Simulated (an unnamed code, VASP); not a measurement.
# W (W wire along [110], 3 atoms a period): VASP beside the unnamed code, part 2 of 2

Aim: how closely do two programs agree when they are given the same cell, functional and k mesh? Of the first pair: The structure shown is the start of the unnamed-code relaxation below; VASP solves that cell, so the two are compared at the walk's first step.

VASP 6.6.1 and the unnamed code.

So far: The structure; the unnamed code: relaxation, PBE; VASP: single point, PBE, start cell, pair 1.

**3. VASP: single point, PBE, start cell, pair 1 (continued)**

Level of this step: PBE; plane waves and PAW (W) (VASP).

Numbers of over 12 decimals in the logs are rounded to 6 here.

OUTCAR, selected parts (step 3):

```text
ion  position               nearest neighbor table
   1  0.500  0.500  0.000-   2 2.75   3 2.75   2 2.75   3 2.75
   2  0.341  0.500  0.500-   1 2.75   1 2.75   3 3.17
   3  0.659  0.500  0.500-   1 2.75   1 2.75   2 3.17

  LATTYP: Found a simple orthorhombic cell.
 ALAT       =     4.4830570000
 B/A-ratio  =     1.5168221149
 C/A-ratio  =     2.2239288949

 Subroutine GETGRP returns: Found  8 space group operations
 (whereof  8 operations were pure point group operations)

The static configuration has the point symmetry D_2h.

 Found     10 irreducible k-points:

   k-points           NKPTS =     10   k-points in BZ     NKDIM =     10   number of bands    NBANDS=     15

   dimension x,y,z NGX =    80 NGY =   54 NGZ =   36
   dimension x,y,z NGXF=   160 NGYF=  108 NGZF=   72

   ENCUT  =  520.0 eV  38.22 Ry    6.18 a.u.  18.54 12.64  8.34*2*pi/ulx,y,z

   NELECT =      18.0000    total number of electrons

 k-points in reciprocal lattice and weights: Automatic mesh
   0.00000000  0.00000000  0.00000000       0.056
   0.00000000  0.00000000  0.05555556       0.111
   0.00000000  0.00000000  0.11111111       0.111
   0.00000000  0.00000000  0.16666667       0.111
   0.00000000  0.00000000  0.22222222       0.111
   0.00000000  0.00000000  0.27777778       0.111
   0.00000000  0.00000000  0.33333333       0.111
   0.00000000  0.00000000  0.38888889       0.111
   0.00000000  0.00000000  0.44444444       0.111
   0.00000000  0.00000000  0.50000000       0.056

 average (electrostatic) potential at core
       1 -47.9302       2 -48.2235       3 -48.2235

 E-fermi :  -2.1283

 k-point     1 :       0.0000    0.0000    0.0000
  band No.  band energies     occupation
    ...
      5      -3.3716      2.00000
      6      -3.0527      2.00000
      7      -2.8934      2.00000
      8      -2.8038      2.00000
      9      -2.3214      1.95880
     10      -2.0640      0.43259
     11      -1.7905      0.00233
     12      -1.6532      0.00015
     13      -1.5987      0.00005
     14      -1.5977      0.00005
    ...

 k-point     2 :       0.0000    0.0000    0.0556
  band No.  band energies     occupation
    ...
      5      -3.4029      2.00000
      6      -3.0646      2.00000
      7      -2.8626      2.00000
      8      -2.8403      2.00000
      9      -2.4052      1.99216
     10      -2.0577      0.39166
     11      -1.7947      0.00253
     12      -1.6500      0.00014
     13      -1.5464      0.00002
     14      -1.4908      0.00001
    ...

 k-point     3 :       0.0000    0.0000    0.1111
  band No.  band energies     occupation
    ...
      5      -3.3307      2.00000
      6      -3.1461      2.00000
      7      -2.8761      2.00000
      8      -2.7923      2.00000
      9      -2.5810      1.99977
     10      -2.0386      0.28489
     11      -1.7907      0.00233
     12      -1.6410      0.00012
     13      -1.4388      0.00000
     14      -1.2641      0.00000
    ...

  Total      -16.5907408     -1.0351232    -21.5202900      0.0000000      0.0000000      0.0000000
  in kB      -87.4576956     -5.4566274   -113.4436967      0.0000000      0.0000000      0.0000000
  external PRESSURE =     -68.7860066 kB  Pullay stress =       0.0000000 kB

  energy-cutoff  :      520.00
  volume of cell :      303.93
      direct lattice vectors                 reciprocal lattice vectors
     9.970000000  0.000000000  0.000000000     0.100300903  0.000000000  0.000000000
     0.000000000  6.800000000  0.000000000     0.000000000  0.147058824  0.000000000
     0.000000000  0.000000000  4.483057000     0.000000000  0.000000000  0.223062076

 POSITION                                       TOTAL-FORCE (eV/Angst)
 -----------------------------------------------------------------------------------
      4.98500      3.40000      0.00000         0.000000      0.000000      0.000000
      3.40000      3.40000      2.24153         5.272407     -0.000000      0.000000
      6.57000      3.40000      2.24153        -5.272407      0.000000      0.000000
 -----------------------------------------------------------------------------------
    total drift:                                0.000000      0.000000     -0.000000

  FREE ENERGIE OF THE ION-ELECTRON SYSTEM (eV)
  ---------------------------------------------------
  free  energy   TOTEN  =       -23.4252230416 eV

  energy  without entropy=      -23.3644063639  energy(sigma->0) =      -23.39481470

 total charge
# of ion       s       p       d       tot
------------------------------------------
    1        0.630   0.332   3.830   4.791
    2        0.699   0.128   3.745   4.572
    3        0.699   0.128   3.745   4.572
--------------------------------------------------
tot          2.027   0.587  11.320  13.935

[... 3 further parts left out ...]
```

**4. Differences**

Known differences besides the potentials themselves: the data sets hold 42 valence electrons in the unnamed code (on its default PAW (the set named soft_2) files) and 18 in VASP; the cutoff is 420 eV in the unnamed code and 520 eV in VASP. Total energies have different zeros and are not compared.

Forces (eV/Å; atoms numbered as in POSCAR):

```csv
atom,"unnamed code x, y, z","VASP x, y, z"
W1,"0.000, 0.000, 0.000","0.000, 0.000, 0.000"
W2,"5.159, 0.000, 0.000","5.272, 0.000, 0.000"
W3,"-5.159, 0.000, 0.000","-5.272, 0.000, 0.000"
```

The forces differ by 53 meV/Å r.m.s., which is 2.1 % of the r.m.s. force of 2.485 eV/Å (both taken over all components).

**5. The unnamed code: relaxation, PBE**

This run makes the geometry at which the two programs are then compared. The cell compared in this pair holds 283.93 Å³, against 303.93 Å³ for the pair before.

The structure compared here is the end of the unnamed-code relaxation.

This is the run of step 2 again, met here at its other cell.

**6. VASP: single point, PBE, cell relaxed in part, pair 2**

The same cell, functional, mesh and smearing now go to VASP, with its own data sets.

Contents of INCAR:

```
SYSTEM = W
PREC = Accurate
ENCUT = 600
EDIFF = 1E-06
NELM = 120
ISMEAR = -1
SIGMA = 0.05
LREAL = .FALSE.
ALGO = Normal
GGA = PE
NBANDS = 15
LASPH = .TRUE.
LORBIT = 11
LWAVE = .FALSE.
LCHARG = .FALSE.
ISIF = 2
GGA_COMPAT = .FALSE.
```

Contents of POSCAR:

```
W
1.0
    9.9700000000      0.0000000000      0.0000000000
    0.0000000000      6.8000000000      0.0000000000
    0.0000000000      0.0000000000      4.1880126030
W
3
Direct
    0.5000000000      0.5000000000      0.0000000000
    0.3762809485      0.5000000000      0.5000000000
    0.6237190515      0.5000000000      0.5000000000
```

Contents of KPOINTS:

```
Automatic mesh
0
Gamma
1 1 18
0 0 0
```

Potentials, in the order of the species: W (PBE family, release 64).

Launch:

```console
mpirun -np 1 vasp_std
```

The log of the run:

```text
[... set-up lines as in an earlier step ...]
 entering main loop
       N       E                     dE             d eps       ncg     rms          rms(c)
DAV:   1     0.816854254165E+02    0.81685E+02   -0.56739E+03   300   0.936E+02
DAV:   2    -0.169955408589E+02   -0.98681E+02   -0.92249E+02   562   0.135E+02
DAV:   3    -0.299765191355E+02   -0.12981E+02   -0.12529E+02   426   0.599E+01
DAV:   4    -0.303972979715E+02   -0.42078E+00   -0.41735E+00   477   0.109E+01
[...]
DAV:  16    -0.271386276900E+02   -0.10804E-04   -0.27078E-05   485   0.337E-02    0.774E-03
DAV:  17    -0.271386347467E+02   -0.70567E-05   -0.52124E-06   349   0.132E-02    0.665E-03
DAV:  18    -0.271386351143E+02   -0.36763E-06   -0.15111E-06   276   0.679E-03
   1 F= -.27138635E+02 E0= -.27116819E+02  d E =-.436321E-01
```

Parts of OUTCAR (step 6):

```text
  Total       -1.4746503     -1.1260169     -2.5853418      0.0000000      0.0000000      0.0000000
  in kB       -8.3212311     -6.3539450    -14.5886971      0.0000000      0.0000000      0.0000000
  external PRESSURE =      -9.7546244 kB  Pullay stress =       0.0000000 kB

 POSITION                                       TOTAL-FORCE (eV/Angst)
 -----------------------------------------------------------------------------------
      4.98500      3.40000      0.00000         0.000000      0.000000      0.000000
      3.75152      3.40000      2.09401         0.692396      0.000000      0.000000
      6.21848      3.40000      2.09401        -0.692396      0.000000      0.000000
 -----------------------------------------------------------------------------------
    total drift:                               -0.000000      0.000000      0.000000

  FREE ENERGIE OF THE ION-ELECTRON SYSTEM (eV)
  ---------------------------------------------------
  free  energy   TOTEN  =       -27.1386351143 eV

  energy  without entropy=      -27.0950029693  energy(sigma->0) =      -27.11681904

[... 1 part as in an earlier step ...]

[... 2 further parts left out ...]
[key lines of the parts left out:]
E-fermi :  -1.8219
```

**7. Comparison**

What differs besides the data sets and the points named for the pairs above, as far as they apply: the data sets hold 42 valence electrons in the unnamed code (on its default PAW (the set named soft_2) files) and 18 in VASP; the cutoff is 420 eV in the unnamed code and 600 eV in VASP; the unnamed code's pressure holds a Pulay correction, VASP's none. Total energies have different zeros and are not compared.

Both answers:

| quantity | unnamed code | VASP | difference |
| --- | --- | --- | --- |
| pressure (GPa) | -0.17 | -0.98 | +0.81 |

Forces (eV/Å; atoms numbered as in POSCAR):

| atom | unnamed code x, y, z | VASP x, y, z |
| --- | --- | --- |
| W1 | 0.000, 0.000, 0.000 | 0.000, 0.000, 0.000 |
| W2 | 0.001, 0.000, 0.000 | 0.692, 0.000, 0.000 |
| W3 | -0.001, 0.000, 0.000 | -0.692, 0.000, 0.000 |

The forces differ by 326 meV/Å r.m.s., where the r.m.s. force is 0.000 eV/Å in the unnamed code and 0.326 eV/Å in VASP: the atoms lie near their places of rest in the unnamed code, so a percentage would say little (all taken over all components).

**8. Further runs**

Further runs change the set-up of one program: the unnamed code's method, potentials or start, or VASP's data sets, cutoff or form of LDA. The table gives the unnamed code less VASP for each quantity, since a change that brings one quantity closer may part another.

| run | r.m.s. force difference (meV/Å) | pressure (GPa) |
| --- | --- | --- |
| as above | 326 | 0.81 |
| VASP with the data sets W_sv and a cutoff of 500 eV | 74 | -0.19 |

**9. Summary of results**

* r.m.s. force difference (single point, PBE, start cell, pair 1): 2.1 % of the r.m.s. force
* r.m.s. force difference (single point, PBE, cell relaxed in part, pair 2): 100 % of the r.m.s. force
* difference in pressure (single point, PBE, cell relaxed in part, pair 2): 0.81 GPa

The r.m.s. force difference is 100 % of the r.m.s. force (single point, PBE, cell relaxed in part, pair 2), beyond the 3 % picked in this series as the mark of a large difference. The data sets hold unlike numbers of valence electrons (42 in the unnamed code and 18 in VASP), so part of the differences may come from the potentials. Single point, PBE, cell relaxed in part, pair 2, VASP with the data sets W_sv and a cutoff of 500 eV: r.m.s. force difference goes from 326 to 74 meV/Å; the difference in pressure goes from 0.81 to -0.19 GPa. How closely two codes agree says nothing of how well the functional describes the real material.

[Lines on the potential files, build, host, timing and source positions are cut from VASP's logs without a mark.]

[Logs are printed without paths, hosts, clocks, repeated set-up lines and the standing remarks that a program may print on its own settings, such as how far it seeks lower states.]

[Hosts, paths, dates, database ids (printed as entryN), source tags and the programs' standing remarks are cut or masked in the printed files.]

[VASP runs that did not converge can be left out without a line of their own.]
